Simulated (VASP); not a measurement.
Calculation: LDA (Ceperley-Alder, Perdew-Zunger) with spin-orbit coupling, VASP's LDA PAW potentials (set 64) (plane waves; VASP).

VASP input:

### KPOINTS
```
K-points
0
G
6 6 5
```

### INCAR
```
SYSTEM = K2PtC2
PREC = Accurate; ENCUT = 400; LREAL = .FALSE.
LASPH = .TRUE.
EDIFF = 1E-6; NELM = 100; ALGO = Normal
LMAXMIX = 6
ISMEAR = -1; SIGMA = 0.01
GGA_COMPAT = .FALSE.
MAGMOM = 0.0 0.0 0.0 0.0 0.0 0.0 0.0 0.0 0.0 0.0 0.0 0.0 0.0 0.0 0.0
LSORBIT = .TRUE.; LNONCOLLINEAR = .TRUE.
ISIF = 2
LWAVE = .FALSE.; LCHARG = .FALSE.; LORBIT = 11
```

**POSCAR**
```
K2PtC2
1
    5.1383400000     0.0000000000     0.0000000000
   -2.5691700000     4.4499330000     0.0000000000
    0.0000000000     0.0000000000     5.1945400000
K Pt C
2 1 2
Direct
  0.3333330000   0.6666670000   0.7782400000
  0.6666670000   0.3333330000   0.2217600000
  0.0000000000   0.0000000000   0.5000000000
  0.0000000000   0.0000000000   0.8778900000
  0.0000000000   0.0000000000   0.1221100000
```

POTCAR, in this order: K_sv Pt C (LDA.64 set). Program: vasp_ncl.

Output of the run:

**OSZICAR**
```
       N       E                     dE             d eps       ncg     rms          rms(c)
DAV:   1     0.217223663690E+03    0.21722E+03   -0.14568E+04  2384   0.120E+03
DAV:   2    -0.149283596603E+02   -0.23215E+03   -0.22635E+03  2948   0.360E+02
DAV:   3    -0.339986756677E+02   -0.19070E+02   -0.18934E+02  3400   0.897E+01
DAV:   4    -0.348271126399E+02   -0.82844E+00   -0.82548E+00  3568   0.191E+01
DAV:   5    -0.348657200203E+02   -0.38607E-01   -0.38590E-01  3920   0.301E+00    0.182E+01
DAV:   6    -0.309650078804E+02    0.39007E+01   -0.16882E+01  2900   0.214E+01    0.740E+00
DAV:   7    -0.305850134001E+02    0.37999E+00   -0.43170E+00  2892   0.115E+01    0.579E+00
DAV:   8    -0.305569717430E+02    0.28042E-01   -0.39177E-01  3460   0.322E+00    0.319E+00
DAV:   9    -0.305356393669E+02    0.21332E-01   -0.61598E-02  2712   0.174E+00    0.139E+00
DAV:  10    -0.305334197934E+02    0.22196E-02   -0.75043E-03  2892   0.598E-01    0.252E-01
DAV:  11    -0.305335639196E+02   -0.14413E-03   -0.33044E-03  3104   0.331E-01    0.959E-02
DAV:  12    -0.305336676220E+02   -0.10370E-03   -0.67953E-04  2900   0.188E-01    0.422E-02
DAV:  13    -0.305336971376E+02   -0.29516E-04   -0.10207E-04  3116   0.528E-02    0.164E-02
DAV:  14    -0.305337007113E+02   -0.35737E-05   -0.22680E-05  3020   0.342E-02    0.854E-03
DAV:  15    -0.305337013185E+02   -0.60712E-06   -0.32820E-06  2512   0.132E-02
   1 F= -.30533701E+02 E0= -.30533701E+02  d E =-.257565E-14  mag=    -0.0000    -0.0000     0.0000
```

OUTCAR:
```
------------------------ aborting loop because EDIFF is reached ----------------------------------------
  FORCE on cell =-STRESS in cart. coord.  units (eV):
  Direction    XX          YY          ZZ          XY          YZ          ZX
  --------------------------------------------------------------------------------------
  Total       -1.6600579     -1.6600579     -2.7269052      0.0000000      0.0000000      0.0000000
  in kB      -22.3929040    -22.3929042    -36.7838527      0.0000000      0.0000000      0.0000000
  external PRESSURE =     -27.1898870 kB  Pullay stress =       0.0000000 kB
  volume of cell :      118.77
      direct lattice vectors                 reciprocal lattice vectors
     5.138340000  0.000000000  0.000000000     0.194615382  0.112361242  0.000000000
    -2.569170000  4.449933000  0.000000000     0.000000000  0.224722485  0.000000000
     0.000000000  0.000000000  5.194540000     0.000000000  0.000000000  0.192509828
  FREE ENERGIE OF THE ION-ELECTRON SYSTEM (eV)
  ---------------------------------------------------
  free  energy   TOTEN  =       -30.5337013185 eV

  energy  without entropy=      -30.5337013185  energy(sigma->0) =      -30.53370132

 total charge

# of ion       s       p       d       tot
------------------------------------------
    1        1.963   5.556   0.035   7.554
    2        1.963   5.556   0.035   7.554
    3        0.811   0.533   8.207   9.552
    4        0.901   1.626   0.000   2.528
    5        0.901   1.626   0.000   2.528
--------------------------------------------------
tot          6.539  14.898   8.277  29.715

 magnetization (x)

# of ion       s       p       d       tot
------------------------------------------
    1       -0.000   0.000   0.000  -0.000
    2       -0.000  -0.000   0.000  -0.000
    3        0.000   0.000   0.000   0.000
    4       -0.000   0.000   0.000   0.000
    5       -0.000   0.000   0.000   0.000
--------------------------------------------------
tot         -0.000   0.000   0.000   0.000

 magnetization (y)

# of ion       s       p       d       tot
------------------------------------------
    1        0.000   0.000   0.000   0.000
    2       -0.000   0.000   0.000   0.000
    3        0.000  -0.000   0.000  -0.000
    4        0.000  -0.000   0.000  -0.000
    5        0.000  -0.000   0.000  -0.000
--------------------------------------------------
tot          0.000  -0.000   0.000  -0.000

 magnetization (z)

# of ion       s       p       d       tot
------------------------------------------
    1        0.000   0.000   0.000   0.000
    2        0.000   0.000   0.000   0.000
    3       -0.000   0.000   0.000   0.000
    4        0.000   0.000   0.000   0.000
    5        0.000   0.000   0.000   0.000
--------------------------------------------------
tot         -0.000   0.000   0.000   0.000

 Ion:    1  E_soc:     -0.0088504

 Ion:    2  E_soc:     -0.0088504

 Ion:    3  E_soc:     -0.5845395

 Ion:    4  E_soc:     -0.0000153

 Ion:    5  E_soc:     -0.0000153
```
(Selected blocks of OUTCAR.)

At this cut-off the stress carries a Pulay error, which pulls relaxed volumes low.

The structure comes from a computed database's K2PtC2 entry (P-3m1); how it stands against other phases isn't given here. The cell was not relaxed at this level. The run is one of a series of settings (GGA_COMPAT = .FALSE., LNONCOLLINEAR = .TRUE., LSORBIT = .TRUE., MAGMOM = 0.0 0.0 0.0 0.0 0.0 0.0 0.0 0.0 0.0 0.0 0.0 0.0 0.0 0.0 0.0, program vasp_ncl against the base run), some of them coarse on purpose.
